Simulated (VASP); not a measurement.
Input for VASP

### INCAR
```
SYSTEM = Pt
PREC = Accurate
ENCUT = 400
EDIFF = 1E-6
NELM = 100
ALGO = Normal
LREAL = .FALSE.
LASPH = .TRUE.
ISMEAR = 1
SIGMA = 0.1
LMAXMIX = 6
LWAVE = .FALSE.
LCHARG = .FALSE.
ISIF = 2
METAGGA = R2SCAN
LEPSILON = .TRUE.
```

**KPOINTS**
```
Automatic mesh
0
Gamma
12 12 12
0 0 0
```

POSCAR:
```
Pt
1
    0.0000000000     1.9600000000     1.9600000000
    1.9600000000     0.0000000000     1.9600000000
    1.9600000000     1.9600000000     0.0000000000
Pt
1
Direct
  0.0000000000   0.0000000000   0.0000000000
```

POTCAR, in this order: Pt (PBE.64 set). Program: vasp_std.

What VASP printed:

standard output:
```
 POSCAR found type information on POSCAR Pt
 POSCAR found :  1 types and       1 ions
 Reading from existing POTCAR
 Reading from existing POTCAR

 -----------------------------------------------------------------------------
|                                                                             |
|               ----> ADVICE to this user running VASP <----                  |
|                                                                             |
|     You enforced a specific xc type in the INCAR file but a different       |
|     type was found in the POTCAR file.                                      |
|     I HOPE YOU KNOW WHAT YOU ARE DOING!                                     |
|                                                                             |
 -----------------------------------------------------------------------------

 LDA part: xc-table for (None), standard interpolation
 POSCAR, INCAR and KPOINTS ok, starting setup
 WAVECAR not read
 entering main loop
       N       E                     dE             d eps       ncg     rms          rms(c)
DAV:   1    -0.182966415360E+02   -0.18297E+02   -0.49055E+03  1408   0.848E+02
DAV:   2    -0.543678341009E+02   -0.36071E+02   -0.34362E+02  1373   0.169E+02
DAV:   3    -0.547449388261E+02   -0.37710E+00   -0.37336E+00  1551   0.169E+01
DAV:   4    -0.547462007820E+02   -0.12620E-02   -0.12619E-02  1489   0.108E+00
DAV:   5    -0.547462098034E+02   -0.90214E-05   -0.90212E-05  1509   0.794E-02    0.134E+01
DAV:   6    -0.514952644410E+02    0.32509E+01   -0.25555E+00  1347   0.150E+01    0.681E+00
DAV:   7    -0.515019684962E+02   -0.67041E-02   -0.15162E-02  1342   0.117E+00    0.363E+00
DAV:   8    -0.514999056576E+02    0.20628E-02   -0.54761E-03  1403   0.834E-01    0.855E-02
DAV:   9    -0.514999863004E+02   -0.80643E-04   -0.87291E-05  1672   0.825E-02    0.335E-02
DAV:  10    -0.515000066625E+02   -0.20362E-04   -0.34418E-05  1397   0.656E-02    0.467E-03
DAV:  11    -0.515000075998E+02   -0.93733E-06   -0.27374E-07  1011   0.503E-03
   1 F= -.51500008E+02 E0= -.51499349E+02  d E =-.197465E-02

 -----------------------------------------------------------------------------
|                                                                             |
|     EEEEEEE  RRRRRR   RRRRRR   OOOOOOO  RRRRRR      ###     ###     ###     |
|     E        R     R  R     R  O     O  R     R     ###     ###     ###     |
|     E        R     R  R     R  O     O  R     R     ###     ###     ###     |
|     EEEEE    RRRRRR   RRRRRR   O     O  RRRRRR       #       #       #      |
|     E        R   R    R   R    O     O  R   R                               |
|     E        R    R   R    R   O     O  R    R      ###     ###     ###     |
|     EEEEEEE  R     R  R     R  OOOOOOO  R     R     ###     ###     ###     |
|                                                                             |
|     You have switched on METAGGA and linear-response routines. This         |
|     combination is currently not supported. If you have selected            |
|     LEPSILON=.TRUE., you can try using LCALCEPS=.TRUE. instead. In all      |
|     other cases, VASP will stop. SOOO sorry...                              |
|                                                                             |
|       ---->  I REFUSE TO CONTINUE WITH THIS SICK JOB ... BYE!!! <----       |
|                                                                             |
 -----------------------------------------------------------------------------
```

### Question
From input and log, find the fault in this run and mend it.

### Answer
The cause: LEPSILON was set with a meta-GGA. VASP stops with an error: You have switched on METAGGA and linear-response routines. This combination is currently not supported. If you have selected LEPSILON=.TRUE., you can try using LCALCEPS=.TRUE. instead. In all other cases, VASP will stop. SOOO sorry... ----> I REFUSE TO CONTINUE WITH THIS SICK JOB ... BYE!!! <---- To mend it, remove LEPSILON. Pt is a metal and has no finite static dielectric constant, so neither LEPSILON with a GGA nor finite fields (LCALCEPS) with the meta-GGA would give a meaningful one here; those are ways out for insulators only. The plain static run on this cell (PBE GGA, plane waves, VASP's PBE PAW potentials (set 64)) converges, and its OSZICAR ends with
```
   1 F= -.60829546E+01 E0= -.60822132E+01  d E =-.222435E-02
```

The compound is Pt in the fcc structure. The cell was not relaxed at this level.
